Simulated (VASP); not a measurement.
All values below come from PBE GGA with D3 dispersion (Becke-Johnson damping), VASP's PBE PAW potentials (set 64) (plane waves; VASP 6.6.1).

Input for VASP

**KPOINTS**
```
K-points
0
G
 5 5 1
```

**POSCAR**
```
MoSe2 slab of MoSe2/Au
1
    5.6984470000     0.0000000000     0.0000000000
   -2.8492240000     4.9350000000     0.0000000000
    0.0000000000     0.0000000000    18.3359400000
Mo Se
3 6
Direct
  0.3333330000   0.0000000000   0.5000000000
  0.6666670000   0.6666670000   0.5000000000
  0.0000000000   0.3333330000   0.5000000000
  0.3333330000   0.3333330000   0.5911616739
  0.3333330000   0.3333330000   0.4088383261
  0.6666670000   0.0000000000   0.5911616739
  0.6666670000   1.0000000000   0.4088383261
  0.0000000000   0.6666670000   0.5911616739
  0.0000000000   0.6666670000   0.4088383261
```

**INCAR**
```
SYSTEM = MoSe2 slab of MoSe2/Au
PREC = Normal
ENCUT = 350
EDIFF = 1E-6
NELM = 100
ALGO = Normal
LREAL = Auto
LASPH = .TRUE.
ISMEAR = 0
SIGMA = 0.05
GGA = PE
IVDW = 12
LMAXMIX = 4
LWAVE = .FALSE.
LCHARG = .FALSE.
NELMIN = 4
LDIPOL = .TRUE.
IDIPOL = 3
DIPOL = 0.5 0.5 0.5
SYMPREC = 1E-4
LVHAR = .TRUE.
LORBIT = 11
```

POTCAR, in this order: Mo Se (PBE.64 set). Program: vasp_std. Read from the step before: WAVECAR.

Output

OSZICAR:
```
       N       E                     dE             d eps       ncg     rms          rms(c)
DAV:   1    -0.598942102392E+02   -0.59894E+02   -0.10984E-03   440   0.117E-01    0.701E-02
DAV:   2    -0.598941482126E+02    0.62027E-04   -0.23967E-03   440   0.175E-01    0.597E-02
DAV:   3    -0.598940838075E+02    0.64405E-04   -0.38791E-04   480   0.744E-02    0.968E-03
DAV:   4    -0.598940838984E+02   -0.90897E-07   -0.10156E-05   384   0.139E-02    0.317E-03
DAV:   5    -0.598940837362E+02    0.16218E-06   -0.29705E-06   352   0.583E-03
   1 F= -.63013822E+02 E0= -.63013822E+02  d E =-.181679E-14
```

OUTCAR:
```
------------------------ aborting loop because EDIFF is reached ----------------------------------------
 Edisp (eV)   -3.11974
  FORCE on cell =-STRESS in cart. coord.  units (eV):
  Direction    XX          YY          ZZ          XY          YZ          ZX
  --------------------------------------------------------------------------------------
  Total      -0.90207    -0.90207    -0.21694     0.00000    -0.00000     0.00000
  in kB      -2.80288    -2.80288    -0.67407     0.00000    -0.00000     0.00000
  external pressure =       -2.09 kB  Pullay stress =        0.00 kB
  volume of cell :      515.64
      direct lattice vectors                 reciprocal lattice vectors
     5.698447000  0.000000000  0.000000000     0.175486409  0.101317140  0.000000000
    -2.849224000  4.935000000  0.000000000     0.000000000  0.202634245  0.000000000
     0.000000000  0.000000000 18.335940000     0.000000000  0.000000000  0.054537700
 POSITION                                       TOTAL-FORCE (eV/Angst)
 -----------------------------------------------------------------------------------
      1.89948      0.00000      9.16797         0.000000     -0.000000      0.000000
      1.89948      3.29000      9.16797        -0.000000     -0.000000      0.000000
     -0.94974      1.64500      9.16797         0.000000      0.000000      0.000000
      0.94974      1.64500     10.83950        -0.000000     -0.000000      0.002561
      0.94974      1.64500      7.49644        -0.000000      0.000000     -0.002561
      3.79897      0.00000     10.83950         0.000000     -0.000000      0.002561
      3.79897      0.00000      7.49644        -0.000000     -0.000000     -0.002561
     -1.89948      3.29000     10.83950        -0.000000     -0.000000      0.002561
     -1.89948      3.29000      7.49644         0.000000     -0.000000     -0.002561
 -----------------------------------------------------------------------------------
    total drift:                                0.000016      0.000027     -0.000001
  FREE ENERGIE OF THE ION-ELECTRON SYSTEM (eV)
  ---------------------------------------------------
  free  energy   TOTEN  =       -63.0138222328 eV

  energy  without entropy=      -63.0138222328  energy(sigma->0) =      -63.01382223

 total charge

# of ion       s       p       d       tot
------------------------------------------
    1        0.390   0.527   4.381   5.297
    2        0.390   0.527   4.381   5.297
    3        0.390   0.527   4.381   5.297
    4        1.479   2.325   0.061   3.865
    5        1.479   2.325   0.061   3.865
    6        1.479   2.325   0.061   3.865
    7        1.479   2.325   0.061   3.865
    8        1.479   2.325   0.061   3.865
    9        1.479   2.325   0.061   3.865
--------------------------------------------------
tot         10.041  15.531  13.509  39.081
```
(Selected blocks of OUTCAR.)

The cell is a thin slab with vacuum, built from MoSe2 (2H layered).
